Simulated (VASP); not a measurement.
# Mg2C: band edges, masses and strain, part 2 of 7

Wanted: where the band edges of Mg2C lie, how heavy the carriers are and how strain moves the gap. The cell is generated by rule, not measured, and may not be a known phase.

VASP 6.6.1, plane waves and PAW; the level of theory is named at each step.

So far, least gap on mesh and path (eV): step 3 (bands on a dense mesh) 0.732.

### Step 4. Effective masses

Level of this step: PBE; plane waves and PAW (C, Mg); invented cell (VASP).

Masses follow from the curvature at each edge; two step lengths test the parabola and the numerical noise.

Contents of INCAR:

```
SYSTEM = Mg2C
PREC = Accurate
ENCUT = 520
EDIFF = 1E-08
NELM = 100
ISMEAR = 0
SIGMA = 0.02
LREAL = .FALSE.
ALGO = Normal
GGA = PE
NBANDS = 10
LORBIT = 11
LWAVE = .FALSE.
LCHARG = .FALSE.
KPAR = 4
```

Contents of POSCAR:

```
Mg2C
1.0
    0.0000000000      2.5937200000      2.5937200000
    2.5937200000      0.0000000000      2.5937200000
    2.5937200000      2.5937200000      0.0000000000
C Mg
1 2
Direct
    0.0000000000      0.0000000000      0.0000000000
    0.2500000000      0.2500000000      0.2500000000
    0.7500000000      0.7500000000      0.7500000000
```

Contents of KPOINTS:

```
Automatic mesh
0
Gamma
10 10 10
0 0 0
```

Contents of KPOINTS_OPT:

```
points round the band edges
26
Reciprocal
 -0.0714285700   0.0714285700   0.0000000000 1
  0.5000000000   0.5000000000   0.0000000000 1
 -0.0714285700   0.0681261431  -0.0033024269 1
 -0.0714285700   0.0747309969   0.0033024269 1
 -0.0747309969   0.0714285700  -0.0033024269 1
 -0.0681261431   0.0714285700   0.0033024269 1
 -0.0747309969   0.0681261431   0.0000000000 1
 -0.0681261431   0.0747309969   0.0000000000 1
 -0.0714285700   0.0590444692  -0.0123841008 1
 -0.0714285700   0.0838126708   0.0123841008 1
 -0.0838126708   0.0714285700  -0.0123841008 1
 -0.0590444692   0.0714285700   0.0123841008 1
 -0.0838126708   0.0590444692   0.0000000000 1
 -0.0590444692   0.0838126708   0.0000000000 1
  0.5000000000   0.4966975731  -0.0033024269 1
  0.5000000000   0.5033024269   0.0033024269 1
  0.4966975731   0.5000000000  -0.0033024269 1
  0.5033024269   0.5000000000   0.0033024269 1
  0.4966975731   0.4966975731   0.0000000000 1
  0.5033024269   0.5033024269   0.0000000000 1
  0.5000000000   0.4876158992  -0.0123841008 1
  0.5000000000   0.5123841008   0.0123841008 1
  0.4876158992   0.5000000000  -0.0123841008 1
  0.5123841008   0.5000000000   0.0123841008 1
  0.4876158992   0.4876158992   0.0000000000 1
  0.5123841008   0.5123841008   0.0000000000 1
```

Potentials, in the order of the species: C and Mg (PBE family, release 64).

The run is started by

```console
$ mpirun -np 4 vasp_std
```

The log of the run:

```text
[... set-up lines as in an earlier step ...]
 entering main loop
       N       E                     dE             d eps       ncg     rms          rms(c)
[... 10 cycles as in an earlier step ...]
DAV:  11    -0.111884115636E+02    0.17527E-04   -0.57608E-05   980   0.442E-02    0.150E-02
DAV:  12    -0.111884115462E+02    0.17327E-07   -0.28203E-06  1028   0.119E-02    0.437E-03
DAV:  13    -0.111884116046E+02   -0.58331E-07   -0.28533E-07  1058   0.305E-03    0.766E-04
DAV:  14    -0.111884116280E+02   -0.23385E-07   -0.22862E-08   732   0.914E-04    0.425E-04
DAV:  15    -0.111884116334E+02   -0.54516E-08   -0.62528E-09   502   0.420E-04
   1 F= -.11188412E+02 E0= -.11188412E+02  d E =-.188584E-32
 Start KPOINTS_OPT (optional k-point list driver)
k-point batch [1-26\26]
       N       E                     dE             ncg
DAV:   1     0.999677058944E+03   -0.40851E+04      520
DAV:   2     0.489384345892E+03   -0.51029E+03      744
DAV:   3     0.461630016063E+03   -0.27754E+02      622
DAV:   4     0.461420641419E+03   -0.20937E+00      636
DAV:   5     0.461419520630E+03   -0.11208E-02      668
DAV:   6     0.461419513082E+03   -0.75479E-05      660
DAV:   7     0.461419513024E+03   -0.57911E-07      698
DAV:   8     0.461419513024E+03   -0.46515E-09      574
```

The job ended after 7 s (4 MPI ranks of AMD EPYC 7R43, shared host; peak memory 0.57 GiB).

From OUTCAR (step 4):

```text
The static configuration has the point symmetry O_h .

 Found     47 irreducible k-points:

   NELECT =       8.0000    total number of electrons

 E-fermi :   4.7163

 k-point     1 :       0.0000    0.0000    0.0000
  band No.  band energies     occupation
      1      -6.6778      2.00000
      2       4.5501      2.00000
      3       4.5501      2.00000
      4       4.5501      2.00000
      5       6.9351      0.00000
      6      12.0486      0.00000
      7      12.0486      0.00000
      8      12.0486      0.00000
      9      14.8132      0.00000
    ...

 k-point     2 :       0.1000    0.0000    0.0000
  band No.  band energies     occupation
      1      -6.5564      2.00000
      2       3.7700      2.00000
      3       4.5050      2.00000
      4       4.5050      2.00000
      5       7.5418      0.00000
      6      11.9750      0.00000
      7      12.1755      0.00000
      8      12.1755      0.00000
      9      13.9973      0.00000
    ...

  Total        4.1239110      4.1239110      4.1239110      0.0000000     -0.0000000      0.0000000
  in kB      189.3305068    189.3305068    189.3305068      0.0000000     -0.0000000      0.0000000
  external PRESSURE =     189.3305068 kB  Pullay stress =       0.0000000 kB

 POSITION                                       TOTAL-FORCE (eV/Angst)
 -----------------------------------------------------------------------------------
      0.00000      0.00000      0.00000        -0.000000     -0.000000     -0.000000
      1.29686      1.29686      1.29686        -0.000000     -0.000000     -0.000000
      3.89058      3.89058      3.89058         0.000000      0.000000      0.000000
 -----------------------------------------------------------------------------------
    total drift:                               -0.000000     -0.000000      0.000000

  FREE ENERGIE OF THE ION-ELECTRON SYSTEM (eV)
  ---------------------------------------------------
  free  energy   TOTEN  =       -11.1884116334 eV

  energy  without entropy=      -11.1884116334  energy(sigma->0) =      -11.18841163

[... 9 parts as in an earlier step ...]

[... 5 further parts left out ...]
```

This step gave:

| Item | Value |
| --- | --- |
| SCF cycles | 15 |
| bands | 10 |
| irreducible k-points | 47 |
| Fermi energy | 4.716 eV |

Central differences; holes have negative curvature. Effective masses along the Cartesian axes:

```
edge  band from the gap  direction  step (Å⁻¹)  mass (electron masses)
 VBM                 -1          x       0.008                 -0.6212
 VBM                 -1          y       0.008                 -0.6212
 VBM                 -1          z       0.008                  -1.166
 VBM                 -1          x        0.03                 -0.6238
 VBM                 -1          y        0.03                 -0.6238
 VBM                 -1          z        0.03                  -1.167
 CBM                  1          x       0.008                  0.2015
 CBM                  1          y       0.008                  0.2015
 CBM                  1          z       0.008                  0.4739
 CBM                  1          x        0.03                  0.2026
 CBM                  1          y        0.03                  0.2026
 CBM                  1          z        0.03                  0.4744
```

The run ends at a pressure of 18.93 GPa.

### Step 5. Dielectric tensor, Born charges and zone-centre modes

Perturbation theory gives the screening, the Born charges and the zone-centre modes; it wants a tight threshold.

Edit INCAR of step 4 so:

```diff
@@ -15 +15,3 @@
 KPAR = 4
+IBRION = 8
+LEPSILON = .TRUE.
```

POSCAR is that of step 4.

Contents of KPOINTS:

```
Automatic mesh
0
Gamma
14 14 14
0 0 0
```

The run is started by

```console
$ mpirun -np 4 vasp_std
```

The log of the run:

```text
[... set-up lines as in an earlier step ...]
 entering main loop
       N       E                     dE             d eps       ncg     rms          rms(c)
DAV:   1     0.859358416485E+01    0.85936E+01   -0.33573E+03  2088   0.672E+02
DAV:   2    -0.124416223138E+02   -0.21035E+02   -0.19485E+02  2746   0.891E+01
DAV:   3    -0.137985114498E+02   -0.13569E+01   -0.13528E+01  2484   0.218E+01
DAV:   4    -0.138076738572E+02   -0.91624E-02   -0.91614E-02  2292   0.213E+00
DAV:   5    -0.138077208342E+02   -0.46977E-04   -0.46977E-04  2338   0.154E-01    0.747E+00
DAV:   6    -0.112298104549E+02    0.25779E+01   -0.14380E+01  2336   0.159E+01    0.217E+00
DAV:   7    -0.112098666546E+02    0.19944E-01   -0.15992E-01  2168   0.285E+00    0.146E+00
DAV:   8    -0.111896345603E+02    0.20232E-01   -0.27638E-02  2170   0.156E+00    0.467E-01
DAV:   9    -0.111887702482E+02    0.86431E-03   -0.89119E-04  2318   0.184E-01    0.309E-01
DAV:  10    -0.111885216084E+02    0.24864E-03   -0.15705E-03  2214   0.215E-01    0.653E-02
DAV:  11    -0.111885034678E+02    0.18141E-04   -0.59578E-05  2194   0.449E-02    0.151E-02
DAV:  12    -0.111885034490E+02    0.18848E-07   -0.28216E-06  2236   0.119E-02    0.458E-03
DAV:  13    -0.111885035081E+02   -0.59063E-07   -0.30543E-07  2362   0.315E-03    0.776E-04
DAV:  14    -0.111885035317E+02   -0.23620E-07   -0.23637E-08  1634   0.930E-04    0.427E-04
DAV:  15    -0.111885035373E+02   -0.56492E-08   -0.63895E-09  1088   0.424E-04
   1 F= -.11188504E+02 E0= -.11188504E+02  d E =-.157116E-31
 Linear response reoptimize wavefunctions to high precision
DAV:   1    -0.111885035362E+02    0.11761E-08   -0.47185E-10  1200   0.175E-04
DAV:   2    -0.111885035361E+02    0.13699E-10   -0.38212E-11  1078   0.496E-05
 Linear response G [H, r] |phi>, progress :
  Direction:   1
       N       E                     dE             d eps       ncg     rms
RMM:   1    -0.371870522359E+02   -0.37187E+02    0.51614E+00  5187   0.423E+01
RMM:   2    -0.319673184694E+02    0.52197E+01   -0.15705E+00  3236   0.908E+00
RMM:   3    -0.319923531691E+02   -0.25035E-01    0.15211E-02  3322   0.858E-01
RMM:   4    -0.319952461917E+02   -0.28930E-02    0.14814E-03  3654   0.969E-02
RMM:   5    -0.319954027546E+02   -0.15656E-03    0.15498E-04  3575   0.146E-02
RMM:   6    -0.319954174713E+02   -0.14717E-04    0.15104E-05  3741   0.235E-03
RMM:   7    -0.319954188412E+02   -0.13699E-05    0.16108E-06  3306   0.438E-04
RMM:   8    -0.319954191881E+02   -0.34689E-06   -0.25236E-06  2930   0.942E-05
RMM:   9    -0.319954190000E+02    0.18808E-06   -0.16602E-07  2448   0.384E-05
RMM:  10    -0.319954190005E+02   -0.44663E-09   -0.29109E-07  2124   0.313E-05
RMM:  11    -0.319954190015E+02   -0.10437E-08   -0.14765E-07  1735   0.307E-05
RMM:  12    -0.319954189996E+02    0.19079E-08   -0.13608E-07  1382   0.307E-05
RMM:  13    -0.319954190012E+02   -0.16003E-08   -0.49033E-08  1025   0.307E-05
 Linear response G [H, r] |phi>, progress :
  Direction:   2
       N       E                     dE             d eps       ncg     rms
RMM:   1    -0.355207626983E+02   -0.35521E+02   -0.52184E+00  5214   0.405E+01
RMM:   2    -0.318239746839E+02    0.36968E+01   -0.13793E+00  3215   0.822E+00
RMM:   3    -0.318378393219E+02   -0.13865E-01   -0.11312E-02  3327   0.789E-01
RMM:   4    -0.318379294624E+02   -0.90140E-04   -0.17805E-04  3648   0.858E-02
RMM:   5    -0.318379314446E+02   -0.19823E-05   -0.67797E-06  3535   0.139E-02
RMM:   6    -0.318379314671E+02   -0.22466E-07   -0.39773E-08  3785   0.222E-03
RMM:   7    -0.318379314732E+02   -0.61329E-08    0.24603E-07  3245   0.444E-04
RMM:   8    -0.318379314906E+02   -0.17390E-07    0.11492E-07  2914   0.936E-05
RMM:   9    -0.318379314902E+02    0.46030E-09    0.12518E-07  2528   0.383E-05
RMM:  10    -0.318379314901E+02    0.30429E-10    0.15086E-07  2200   0.304E-05
RMM:  11    -0.318379314903E+02   -0.16901E-09    0.16961E-07  1765   0.301E-05
RMM:  12    -0.318379314902E+02    0.82345E-10    0.24161E-07  1342   0.301E-05
RMM:  13    -0.318379314904E+02   -0.12832E-09    0.21393E-07  1017   0.301E-05
 Linear response G [H, r] |phi>, progress :
  Direction:   3
       N       E                     dE             d eps       ncg     rms
RMM:   1    -0.277057978602E+02   -0.27706E+02    0.10018E+02  4921   0.422E+01
RMM:   2    -0.238200481802E+02    0.38857E+01   -0.15544E+00  3246   0.843E+00
RMM:   3    -0.238329318254E+02   -0.12884E-01   -0.13775E-02  3288   0.874E-01
RMM:   4    -0.238334240915E+02   -0.49227E-03   -0.49490E-05  3504   0.110E-01
RMM:   5    -0.238334469817E+02   -0.22890E-04    0.41594E-05  3479   0.173E-02
RMM:   6    -0.238334519371E+02   -0.49555E-05    0.20748E-06  3520   0.296E-03
RMM:   7    -0.238334521667E+02   -0.22957E-06   -0.15272E-07  3115   0.555E-04
RMM:   8    -0.238334519201E+02    0.24664E-06   -0.35683E-08  2817   0.120E-04
RMM:   9    -0.238334519192E+02    0.82191E-09    0.72448E-10  2257   0.408E-05
 Linear response to external field (no local field effect), progress :
  Direction:   1
       N       E                     dE             d eps       ncg     rms          rms(c)
RMM:   1    -0.835564510978E+00   -0.83556E+00   -0.38783E+00  4705   0.331E+00
RMM:   2    -0.870686467043E+00   -0.35122E-01   -0.96337E-03  3322   0.575E-01
RMM:   3    -0.870769993697E+00   -0.83527E-04   -0.71810E-05  3321   0.459E-02
RMM:   4    -0.870770445456E+00   -0.45176E-06   -0.54809E-07  3431   0.443E-03
RMM:   5    -0.870770449465E+00   -0.40094E-08   -0.60564E-09  3273   0.427E-04
 change of polarisation eV/A/(eV/A) component  1 :     1.742     0.829     0.135
 dielectric tensor                  component  1 :    10.030     4.297     0.701
 Linear response to external field (no local field effect), progress :
  Direction:   2
       N       E                     dE             d eps       ncg     rms          rms(c)
RMM:   1    -0.790905858135E+00   -0.79091E+00   -0.36250E+00  4691   0.312E+00
RMM:   2    -0.824556872708E+00   -0.33651E-01   -0.91815E-03  3311   0.526E-01
RMM:   3    -0.824632362157E+00   -0.75489E-04   -0.63373E-05  3337   0.419E-02
RMM:   4    -0.824632715164E+00   -0.35301E-06   -0.42265E-07  3422   0.360E-03
RMM:   5    -0.824632718315E+00   -0.31510E-08   -0.45839E-09  3219   0.358E-04
 change of polarisation eV/A/(eV/A) component  2 :     0.829     1.649    -0.069
 dielectric tensor                  component  2 :     4.297     9.552    -0.358
 Linear response to external field (no local field effect), progress :
  Direction:   3
       N       E                     dE             d eps       ncg     rms          rms(c)
RMM:   1    -0.387780337165E+00   -0.38778E+00   -0.14030E+00  4537   0.253E+00
RMM:   2    -0.399673628219E+00   -0.11893E-01   -0.45553E-03  3289   0.422E-01
RMM:   3    -0.399713359644E+00   -0.39731E-04   -0.38319E-05  3296   0.345E-02
RMM:   4    -0.399713608551E+00   -0.24891E-06   -0.30858E-07  3375   0.344E-03
RMM:   5    -0.399713610981E+00   -0.24299E-08   -0.30205E-09  3173   0.318E-04
 change of polarisation eV/A/(eV/A) component  3 :     0.135    -0.069     0.799
 dielectric tensor                  component  3 :     0.701    -0.358     5.145
 Linear response to external field, progress :
  Direction:   1
       N       E                     dE             d eps       ncg     rms          rms(c)
RMM:   1    -0.671590688834E+00   -0.67159E+00   -0.29705E+00 10854   0.298E+00
RMM:   2    -0.698305466868E+00   -0.26715E-01   -0.77991E-03  7701   0.506E-01    0.106E+00
RMM:   3    -0.679425525402E+00    0.18880E-01   -0.14130E-02  7678   0.621E-01    0.642E-01
RMM:   4    -0.713605572045E+00   -0.34180E-01   -0.18587E-02  7641   0.734E-01    0.115E-01
RMM:   5    -0.721775085474E+00   -0.81695E-02   -0.31463E-04  7719   0.117E-01    0.167E-02
RMM:   6    -0.722204222723E+00   -0.42914E-03   -0.29763E-06  8021   0.130E-02    0.700E-03
RMM:   7    -0.722488975488E+00   -0.28475E-03   -0.92442E-07  7845   0.736E-03    0.619E-04
RMM:   8    -0.722489610263E+00   -0.63478E-06   -0.75024E-09  8269   0.643E-04    0.163E-04
RMM:   9    -0.722491443853E+00   -0.18336E-05   -0.22331E-09  7738   0.269E-04    0.214E-05
RMM:  10    -0.722491526319E+00   -0.82466E-07    0.24131E-10  4771   0.351E-05    0.124E-05
RMM:  11    -0.722491467929E+00    0.58390E-07    0.64517E-10  2956   0.345E-05    0.138E-06
 change of polarisation eV/A/(eV/A) component  1 :     1.317     0.472     0.176
 dielectric tensor                  component  1 :     7.827     2.446     0.914
 Linear response to external field, progress :
  Direction:   2
       N       E                     dE             d eps       ncg     rms          rms(c)
RMM:   1    -0.671317366212E+00   -0.67132E+00   -0.29677E+00 10886   0.299E+00
RMM:   2    -0.698305827325E+00   -0.26988E-01   -0.77875E-03  7715   0.508E-01    0.106E+00
RMM:   3    -0.679425488419E+00    0.18880E-01   -0.14130E-02  7690   0.621E-01    0.642E-01
RMM:   4    -0.713605985358E+00   -0.34180E-01   -0.18588E-02  7656   0.735E-01    0.115E-01
RMM:   5    -0.721775597067E+00   -0.81696E-02   -0.31460E-04  7737   0.117E-01    0.167E-02
RMM:   6    -0.722203836272E+00   -0.42824E-03   -0.29694E-06  8024   0.130E-02    0.701E-03
RMM:   7    -0.722488984016E+00   -0.28515E-03   -0.92742E-07  7854   0.737E-03    0.619E-04
RMM:   8    -0.722489639146E+00   -0.65513E-06   -0.85629E-09  8277   0.642E-04    0.165E-04
RMM:   9    -0.722491464496E+00   -0.18254E-05   -0.25855E-09  7770   0.270E-04    0.215E-05
RMM:  10    -0.722491543082E+00   -0.78586E-07   -0.62487E-10  4742   0.351E-05    0.124E-05
RMM:  11    -0.722491487428E+00    0.55654E-07   -0.52435E-11  3013   0.345E-05    0.139E-06
 change of polarisation eV/A/(eV/A) component  2 :     0.440     1.317     0.098
 dielectric tensor                  component  2 :     2.279     7.827     0.509
 Linear response to external field, progress :
  Direction:   3
       N       E                     dE             d eps       ncg     rms          rms(c)
RMM:   1    -0.671342644994E+00   -0.67134E+00   -0.29680E+00 10886   0.299E+00
RMM:   2    -0.698305853750E+00   -0.26963E-01   -0.77857E-03  7715   0.508E-01    0.106E+00
RMM:   3    -0.679425479169E+00    0.18880E-01   -0.14130E-02  7689   0.621E-01    0.642E-01
RMM:   4    -0.713605986930E+00   -0.34181E-01   -0.18588E-02  7652   0.735E-01    0.115E-01
RMM:   5    -0.721775582838E+00   -0.81696E-02   -0.31460E-04  7736   0.117E-01    0.167E-02
RMM:   6    -0.722203838021E+00   -0.42826E-03   -0.29695E-06  8027   0.130E-02    0.701E-03
RMM:   7    -0.722488987670E+00   -0.28515E-03   -0.92740E-07  7856   0.737E-03    0.619E-04
RMM:   8    -0.722489637887E+00   -0.65022E-06   -0.85433E-09  8281   0.642E-04    0.165E-04
RMM:   9    -0.722491461254E+00   -0.18234E-05   -0.25292E-09  7765   0.270E-04    0.215E-05
RMM:  10    -0.722491541754E+00   -0.80499E-07   -0.34881E-10  4760   0.351E-05    0.124E-05
RMM:  11    -0.722491491700E+00    0.50054E-07   -0.14004E-10  3067   0.345E-05    0.139E-06
 change of polarisation eV/A/(eV/A) component  3 :     0.138     0.390     1.317
 dielectric tensor                  component  3 :     0.717     2.020     7.827
 Linear response DOF=           2
 Linear response progress:
  Degree of freedom:   1/  2
       N       E                     dE             d eps       ncg     rms          rms(c)
RMM:   1    -0.120588079889E+00   -0.12059E+00    0.11305E-01  9397   0.205E+00
RMM:   2    -0.121356790639E+00   -0.76871E-03   -0.13527E-03  7388   0.273E-01    0.137E-01
RMM:   3    -0.121561374552E+00   -0.20458E-03   -0.71822E-04  6967   0.151E-01    0.618E-02
RMM:   4    -0.122400313116E+00   -0.83894E-03   -0.47874E-04  7121   0.122E-01    0.167E-02
RMM:   5    -0.122350214900E+00    0.50098E-04   -0.85089E-06  7732   0.220E-02    0.184E-03
RMM:   6    -0.122354980806E+00   -0.47659E-05   -0.11456E-07  7919   0.222E-03    0.108E-03
RMM:   7    -0.122349081398E+00    0.58994E-05   -0.10759E-08  7846   0.852E-04    0.120E-04
RMM:   8    -0.122348862463E+00    0.21893E-06   -0.24209E-10  7853   0.121E-04    0.283E-05
RMM:   9    -0.122348910768E+00   -0.48305E-07    0.29138E-10  8245   0.377E-05    0.170E-06
RMM:  10    -0.122348881708E+00    0.29060E-07    0.12777E-09  7603   0.383E-06    0.762E-07
RMM:  11    -0.122348884314E+00   -0.26058E-08   -0.69097E-10  5973   0.126E-06    0.231E-07
 first order change of Fermi-energy   0.68346E-03
 force on displaced ion       1 direction 1 :  -9.585   0.000   0.000
 Born effective charge ion    1 direction 1 :  -3.105   0.000   0.000
 Linear response progress:
  Degree of freedom:   2/  2
       N       E                     dE             d eps       ncg     rms          rms(c)
RMM:   1    -0.268082353451E-02   -0.26808E-02   -0.32419E-03 17108   0.414E-01
RMM:   2    -0.249689082893E-02    0.18393E-03   -0.20521E-04 13113   0.942E-02    0.417E-02
RMM:   3    -0.248690671233E-02    0.99841E-05   -0.20965E-05 13544   0.277E-02    0.225E-02
RMM:   4    -0.251221893405E-02   -0.25312E-04   -0.14710E-05 13385   0.244E-02    0.427E-03
RMM:   5    -0.251944460765E-02   -0.72257E-05   -0.17038E-08 13462   0.630E-03    0.531E-04
RMM:   6    -0.251903476996E-02    0.40984E-06    0.12740E-08 13838   0.679E-04    0.190E-04
RMM:   7    -0.251910146964E-02   -0.66700E-07   -0.10684E-08 13857   0.323E-04    0.316E-05
RMM:   8    -0.251911529390E-02   -0.13824E-07   -0.32652E-09 13965   0.431E-05    0.399E-06
RMM:   9    -0.251911321172E-02    0.20822E-08   -0.42599E-10 14597   0.462E-06    0.132E-06
 first order change of Fermi-energy   0.13457E-04
 force on displaced ion       2 direction 1 : -10.935   0.000   0.000
 Born effective charge ion    2 direction 1 :   1.552   0.000   0.000
 Born effective charges drift removed
 Linear response finished
```

Wall time 3.4 min (4 MPI ranks); peak memory 2.2 GiB; 13 min of CPU time.

(Part 2 of 7 ends here.)

[Lines on the potential files, build, host, timing and source positions are cut from VASP's logs without a mark.]

[Logs are printed without paths, hosts, clocks, repeated set-up lines and the standing remarks that a program may print on its own settings, such as how far it seeks lower states.]

[Hosts, paths, dates, database ids (printed as entryN), source tags and the programs' standing remarks are cut or masked in the printed files.]

[In band tables of VASP the shares of atoms and orbitals are scaled to a sum of 1 inside the atoms' spheres.]
